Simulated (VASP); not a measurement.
All values below come from PBE GGA, VASP's PBE PAW potentials (set 64) (plane waves; VASP).

The input files of a VASP run:

INCAR:
```
# general
SYSTEM  = WS2 monolayer
PREC    = Normal
ENCUT   = 400
LREAL   = F
LASPH   = T

# electronic loop
EDIFF   = 1E-5
NELM    = 100
NELMIN  = 4
ALGO    = Normal
LMAXMIX = 6

# smearing
ISMEAR  = 0
SIGMA   = 0.05

# functional
GGA     = PE

# ions
IBRION  = 2
NSW     = 50
ISIF    = 4
EDIFFG  = -0.03

# output
LWAVE   = T
LCHARG  = F
```

File KPOINTS:
```
Regular mesh
0
G
 12 12 1
```

File POSCAR:
```
WS2 monolayer
1
    3.1881041551     0.0000000000     0.0000000000
   -1.5940520775     2.7609791656     0.0000000000
    0.0000000000     0.0000000000    21.6312339897
W S
1 2
Direct
  0.6666670000   0.3333330000   0.5000000000
  0.3333330000   0.6666670000   0.5823310000
  0.3333330000   0.6666670000   0.4176690000
```

POTCAR, in this order: W_sv S (PBE.64 set). Program: vasp_std.

### Question
What will the output report for the number of irreducible k-points (NKPTS), largest plane-wave count, number of space-group operations, FFT grid (NGX, NGY, NGZ)?

### Answer

```yaml
number of irreducible k-points (NKPTS): 19
largest_plane_wave_count: 3488
number_of_space_group_operations: 12
FFT grid (NGX, NGY, NGZ): 16 × 16 × 108
```

The cell is a sheet with vacuum, built from WS2 (2H layered).
